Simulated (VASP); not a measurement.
# SrCrF6 in VASP: single point with PBE

Aim: the single point of SrCrF6 with PBE.

All numbers are computed with VASP 6.6.1; they aren't measurements. Logs are shortened: lines on timing, memory, paths and dates and some standing lists are left out, and cuts for length are marked.

## (1) The structure

The cell holds a slab with vacuum, 16 atoms: a = 4.743 Å, b = 4.746 Å, c = 20.318 Å, α = 90.00°, β = 90.00°, γ = 98.35°.

The cell was built by a generator and needn't be a form met in nature.

## (2) Single point, PBE

INCAR reads:

```
PREC     = Accurate       # precision mode
ENCUT    = 520            # plane-wave cutoff, eV
EDIFF    = 1E-7           # SCF threshold, eV
ISMEAR   = -1             # smearing method
SIGMA    = 0.1            # smearing width, eV
LREAL    = Auto         
LASPH    = T              # aspherical terms in the spheres
NELM     = 100            # most SCF steps
ALGO     = Fast           # electronic algorithm
ISIF     = 2              # what is computed and relaxed
LWAVE    = F              # write WAVECAR
LCHARG   = F              # write CHGCAR
GGA      = PE             # functional
NBANDS   = 78             # bands
```

KPOINTS reads:

```
Automatic mesh
0
Gamma
  4 4 1
  0 0.5 0
```

POSCAR reads:

```
SrCrF6
1.0
    4.7434850000      0.0000000000      0.0000000000
   -0.6896580000      4.6960840000      0.0000000000
    0.0000000000      0.0000000000     20.3184040000
Sr F Cr
2 12 2
Direct
    0.4879410000      0.4816400000      0.0288380000
    0.2914130000      0.2843230000      0.2676400000
    0.1231600000      0.7075350000      0.2000700000
    0.9501550000      0.5643560000      0.4279010000
    0.1908440000      0.1867190000      0.1073640000
    0.9736920000      0.0510160000      0.3387480000
    0.7761410000      0.1210100000      0.2057660000
    0.5847950000      0.9292070000      0.4324000000
    0.6685430000      0.0928950000      0.0838150000
    0.4983830000      0.9092800000      0.3046730000
    0.0420040000      0.6798290000      0.0788180000
    0.8510650000      0.5336720000      0.3036490000
    0.6214170000      0.6302420000      0.1636090000
    0.4669160000      0.4543070000      0.3864580000
    0.9205340000      0.9118680000      0.1272380000
    0.7042640000      0.7070250000      0.3654530000
```

Potentials or basis: VASP PAW PBE potentials, release 64 (Sr_sv, F, Cr_pv).

Run with:

```sh
$ cat potpaw_PBE.64/Sr_sv/POTCAR potpaw_PBE.64/F/POTCAR potpaw_PBE.64/Cr_pv/POTCAR > POTCAR
$ mpirun -np 1 vasp_std > vasp.out
```

OUTCAR:

```text
PREC = Accurate
   ENCUT = 520
   EDIFF = 1E-7
   ISMEAR = -1
   LREAL = Auto
   LASPH = T
   NELM = 100
   ISIF = 2
   GGA = PE

 ion  position               nearest neighbor table
   1  0.488  0.482  0.029-   9 2.42   5 2.43  11 2.64  11 2.85  13 2.88   9 3.11  15 3.34  15 4.05
                            15 4.12  15 4.14   2 5.00
   2  0.291  0.284  0.268-   6 2.26  10 2.28  14 2.64  12 2.65   3 2.65   7 2.76   7 2.83  12 2.84
                            13 2.98   3 3.06  10 3.08  16 3.27   5 3.31  15 3.67  16 4.11  16 4.12
   3  0.123  0.708  0.200-  15 2.08   2 2.65   2 3.06
   4  0.950  0.564  0.428-  16 1.91
   5  0.191  0.187  0.107-  15 1.74   1 2.43   2 3.31
   6  0.974  0.051  0.339-  16 2.00   2 2.26
   7  0.776  0.121  0.206-  15 2.05   2 2.76   2 2.83
   8  0.585  0.929  0.432-  16 1.86
   9  0.669  0.093  0.084-  15 1.80   1 2.42   1 3.11
  10  0.498  0.909  0.305-  16 1.92   2 2.28   2 3.08
  11  0.042  0.680  0.079-  15 1.64   1 2.64   1 2.85
  12  0.851  0.534  0.304-  16 1.70   2 2.65   2 2.84
  13  0.621  0.630  0.164-  15 1.95   1 2.88   2 2.98
  14  0.467  0.454  0.386-  16 1.58   2 2.64
  15  0.921  0.912  0.127-  11 1.64   5 1.74   9 1.80  13 1.95   7 2.05   3 2.08   1 3.34   2 3.67
                             1 4.05   1 4.12   1 4.14
  16  0.704  0.707  0.365-  14 1.58  12 1.70   8 1.86   4 1.91  10 1.92   6 2.00   2 3.27   2 4.11
                             2 4.12

  LATTYP: Found a simple monoclinic cell.
 ALAT       =     4.7434850000
 B/A-ratio  =     4.2834338045
 C/A-ratio  =     1.0006260781
 COS(beta)  =    -0.1452996036

  Lattice vectors:

 A1 = (   4.7434850000,   0.0000000000,   0.0000000000)
 A2 = (   0.0000000000,   0.0000000000, -20.3184040000)
 A3 = (  -0.6896580000,   4.6960840000,   0.0000000000)

Analysis of symmetry for initial positions (statically):
=====================================================================
 Subroutine PRICEL returns:
 Original cell was already a primitive cell.

 Routine SETGRP: Setting up the symmetry group for a
 simple monoclinic supercell.

 Subroutine GETGRP returns: Found  1 space group operations
 (whereof  1 operations were pure point group operations)
 out of a pool of  4 trial point group operations.

The static configuration has the point symmetry C_1 .

Analysis of symmetry for dynamics (positions and initial velocities):
=====================================================================
 Subroutine PRICEL returns:
 Original cell was already a primitive cell.

 Routine SETGRP: Setting up the symmetry group for a
 simple monoclinic supercell.

 Subroutine GETGRP returns: Found  1 space group operations
 (whereof  1 operations were pure point group operations)
 out of a pool of  4 trial point group operations.

The dynamic configuration has the point symmetry C_1 .

 Subroutine INISYM returns: Found  1 space group operations
 (whereof  1 operations are pure point group operations),
 and found     1 'primitive' translations

----------------------------------------------------------------------------------------

                                     Primitive cell

  volume of cell :     452.6088

  direct lattice vectors                    reciprocal lattice vectors
     4.743485000  0.000000000  0.000000000     0.210815466  0.030959960  0.000000000
    -0.689658000  4.696084000  0.000000000     0.000000000  0.212943380  0.000000000
     0.000000000  0.000000000 20.318404000     0.000000000  0.000000000  0.049216464

  length of vectors
     4.743485000  4.746454792 20.318404000     0.213076699  0.212943380  0.049216464

  position of ions in fractional coordinates (direct lattice)
     0.487941000  0.481640000  0.028838000
     0.291413000  0.284323000  0.267640000
     0.123160000  0.707535000  0.200070000
     0.950155000  0.564356000  0.427901000
     0.190844000  0.186719000  0.107364000
     0.973692000  0.051016000  0.338748000
[... 8 lines left out ...]
     0.920534000  0.911868000  0.127238000
     0.704264000  0.707025000  0.365453000

  ion indices of the primitive-cell ions
   primitive index   ion index
                 1           1
                 2           2
                 3           3
                 4           4
                 5           5
                 6           6
[... 8 lines left out ...]
                15          15
                16          16

----------------------------------------------------------------------------------------

 KPOINTS: Automatic mesh

Automatic generation of k-mesh.
 Grid dimensions read from file:
 generate k-points for:    4    4    1

 Generating k-lattice:

  Cartesian coordinates                     Fractional coordinates (reciprocal lattice)
     0.052703866  0.007739990  0.000000000     0.250000000  0.000000000  0.000000000
     0.000000000  0.053235845  0.000000000     0.000000000  0.250000000  0.000000000
     0.000000000  0.000000000  0.049216464     0.000000000  0.000000000  1.000000000

  Length of vectors
     0.053269175  0.053235845  0.049216464

  Shift w.r.t. Gamma in fractional coordinates (k-lattice)
     0.000000000  0.500000000  0.000000000

 Subroutine IBZKPT returns following result:
 ===========================================

 Found      8 irreducible k-points:

 Following reciprocal coordinates:
            Coordinates               Weight
  0.000000  0.125000  0.000000      2.000000
  0.250000  0.125000  0.000000      2.000000
  0.500000  0.125000  0.000000      2.000000
 -0.250000  0.125000  0.000000      2.000000
  0.000000  0.375000  0.000000      2.000000
  0.250000  0.375000  0.000000      2.000000
  0.500000  0.375000  0.000000      2.000000
 -0.250000  0.375000  0.000000      2.000000
   k-points           NKPTS =      8   k-points in BZ     NKDIM =      8   number of bands    NBANDS=     78
   number of dos      NEDOS =    301   number of ions     NIONS =     16
   total plane-waves  NPLWV = 207360
   dimension x,y,z NGX =    36 NGY =   36 NGZ =  160
   dimension x,y,z NGXF=    72 NGYF=   72 NGZF=  320
   ions per type =               2  12   2
   NGX,Y,Z   is equivalent  to a cutoff of  12.62, 12.61, 13.09 a.u.
   NGXF,Y,Z  is equivalent  to a cutoff of  25.23, 25.22, 26.18 a.u.
 SYSTEM =  unknown system
   PREC   = accura    normal or accurate (medium, high low for compatibility)
   ISTART =      0    job   : 0-new  1-cont  2-samecut
   ICHARG =      2    charge: 1-file 2-atom 10-const
   ISPIN  =      1    spin polarized calculation?
   LNONCOLLINEAR =      F non collinear calculations
   LSORBIT =      F    spin-orbit coupling
   LASPH  =      T    aspherical Exc in radial PAW
   ENCUT  =  520.0 eV  38.22 Ry    6.18 a.u.   8.82  8.83 37.78*2*pi/ulx,y,z
   NELM   =    100;   NELMIN=  2; NELMDL= -5     # of ELM steps
   EDIFF  = 0.1E-06   stopping-criterion for ELM
   LREAL  =      T    real-space projection
   EDIFFG = 0.1E-05   stopping-criterion for IOM
   NSW    =      0    number of steps for IOM
   IBRION =     -1    ionic relax: 0-MD 1-quasi-New 2-CG
   NFREE  =      0    steps in history (QN), initial steepest desc. (CG)
   ISIF   =      2    stress and relaxation
   ISYM   =      2    0-nonsym 1-usesym 2-fastsym
   POTIM  = 0.5000    time-step for ionic-motion
   TEBEG  =    0.0;   TEEND  =   0.0 temperature during run
   PSTRESS=    0.0 pullay stress
   NELECT =     128.0000    total number of electrons
   NUPDOWN=      -1.0000    fix difference up-down
   EMIN   =  10.00;   EMAX   =-10.00  energy-range for DOS
   EFERMI =   0.00;   METHOD = LEGACY
   ISMEAR =    -1;   SIGMA  =   0.10  broadening in eV -4-tet -1-fermi 0-gaus
   EFERMI_NEDOS =   21; number of points for ismear=-14 and -15
   IALGO  =     68    algorithm
   IMIX   =      4    mixing-type and parameters
     AMIX     =   0.40;   BMIX     =  1.00
     AMIX_MAG =   1.60;   BMIX_MAG =  1.00
  volume/ion in A,a.u.               =      28.29       190.90
  Fermi-wavevector in a.u.,A,eV,Ry     =   1.074576  2.030654 15.710834  1.154714
  Thomas-Fermi vector in A             =   2.210408
   LORBIT       =      0    0 simple, 1 ext, 2 COOP (PROOUT), +10 PAW based schemes
   GGA     = PE    functional components
   LHFCALC =     F    Hartree Fock is set to
   AEXX    =    0.0000 exact exchange contribution
   IVDW    =     0    specifies the selected vdW correction
   LEPSILON=     F    determine dielectric tensor
   LRPA    =     F    only Hartree local field effects (RPA)
 non-spin polarized calculation
 RMM-DIIS sequential band-by-band and
  energy-cutoff  :      520.00
  volume of cell :      452.61
 maximum number of plane-waves:     12211
   NGX = 17   NGY = 17   NGZ = 75

 number of electron     127.9999994 magnetization

 Free energy of the ion-electron system (eV)
  ---------------------------------------------------
  ext. energy  EPLUGINS =         0.00000000
  ---------------------------------------------------
  free energy    TOTEN  =       -82.63787921 eV

  energy without entropy =      -81.99277651  energy(sigma->0) =      -82.31532786

 E-fermi :  -1.9306     XC(G=0):  -5.3399

 val. band max:       -1.9400257547   @ k =   0.0000   0.1250   0.0000
 cond. band min:      -1.9191967114   @ k =   0.2500   0.1250   0.0000
 fundamental gap:      0.0208290433
 Fermi energy:        -1.9305702196

 k-point     1 :       0.0000    0.1250    0.0000
  band No.  band energies     occupation
      1     -47.6377      2.00000
      2     -47.2745      2.00000
      3     -46.9246      2.00000
      4     -46.9081      2.00000
      5     -46.6377      2.00000
      6     -46.2917      2.00000
[... 68 lines left out ...]
     75       1.4911      0.00000
     76       4.3770      0.00000

 k-point     2 :       0.2500    0.1250    0.0000
  band No.  band energies     occupation
      1     -47.6377      2.00000
      2     -47.2745      2.00000
      3     -46.9246      2.00000
      4     -46.9082      2.00000
      5     -46.6376      2.00000
      6     -46.2918      2.00000
[... 466 lines left out ...]
 k-point     8 :      -0.2500    0.3750    0.0000
  band No.  band energies     occupation
      1     -47.6377      2.00000
      2     -47.2746      2.00000
      3     -46.9246      2.00000
      4     -46.9083      2.00000
      5     -46.6377      2.00000
      6     -46.2918      2.00000
[... 68 lines left out ...]
     75       1.1408      0.00000
     76       5.0481      0.00000
 [bands above 76 left out]

------------------------ aborting loop because EDIFF is reached ----------------------------------------

  FORCE on cell =-STRESS in cart. coord.  units (eV):
  Direction    XX          YY          ZZ          XY          YZ          ZX
  --------------------------------------------------------------------------------------
  -------------------------------------------------------------------------------------
  Total       10.9347134     10.9276532     -1.6989074      5.5539154      6.3965719     -3.9922480
  in kB       38.7074899     38.6824974     -6.0139152     19.6601516     22.6430482    -14.1320485
  external PRESSURE =      23.7920240 kB  Pullay stress =       0.0000000 kB

 VOLUME and BASIS-vectors are now :
 -----------------------------------------------------------------------------
  energy-cutoff  :      520.00
  volume of cell :      452.61
      direct lattice vectors                 reciprocal lattice vectors
     4.743485000  0.000000000  0.000000000     0.210815466  0.030959960  0.000000000
    -0.689658000  4.696084000  0.000000000     0.000000000  0.212943380  0.000000000
     0.000000000  0.000000000 20.318404000     0.000000000  0.000000000  0.049216464

 POSITION                                       TOTAL-FORCE (eV/Angst)
 -----------------------------------------------------------------------------------
      1.98237      2.26182      0.58594        -0.033918      0.059890      2.107212
      1.18623      1.33520      5.43802        -0.363804      0.522597     -1.513252
      0.09625      3.32264      4.06510        -0.382952      1.550257     -1.376886
      4.11783      2.65026      8.69427        -1.242738      1.140120     -1.766540
      0.77649      0.87685      2.18147         1.304803      1.770247     -0.987483
      4.58351      0.23958      6.88282        -0.229830     -1.459203      1.180476
[... 8 lines left out ...]
      3.73766      4.28221      2.58527        -4.079269      0.536452     11.344046
      2.85306      3.32025      7.42542         4.609026      8.563200      3.852074
 -----------------------------------------------------------------------------------
    total drift:                                0.007480     -0.019263     -0.003333

  FREE ENERGIE OF THE ION-ELECTRON SYSTEM (eV)
  ---------------------------------------------------
  free  energy   TOTEN  =       -82.6378792109 eV

  energy  without entropy=      -81.9927765101  energy(sigma->0) =      -82.31532786
```

Run time: 10 min. Hardware: 1 thread of Intel Xeon 6975P-C (Granite Rapids), shared host; peak memory 0.56 GiB.

What came out:

```yaml
Free_energy: -82.6379 eV
Largest_force: 12.067 eV/Å
Band_gap_on_the_k_mesh: none (metal or under the smearing width)
```

Forces on the atoms (eV/Å):
```
Sr  -0.034  0.060  2.107
Sr  -0.364  0.523 -1.513
F   -0.383  1.550 -1.377
F   -1.243  1.140 -1.767
F    1.305  1.770 -0.987
F   -0.230 -1.459  1.180
F    1.354 -0.201 -1.529
F    0.786 -0.796 -1.456
F   -0.702  0.145 -2.439
F    0.076 -2.121  0.860
F    2.497 -4.052 -5.309
F    0.518 -0.963 -1.627
F    0.300  0.321 -2.313
F   -4.411 -5.017  0.973
Cr  -4.079  0.536 11.344
Cr   4.609  8.563  3.852
```

Caveat: the run has no spin polarisation; semilocal functionals often make such compounds metallic where correlation or magnetic order opens a gap, which also shifts bond lengths. With open d or f shells a metallic result of PBE can be an artefact of self-interaction; +U or a hybrid may open a gap.
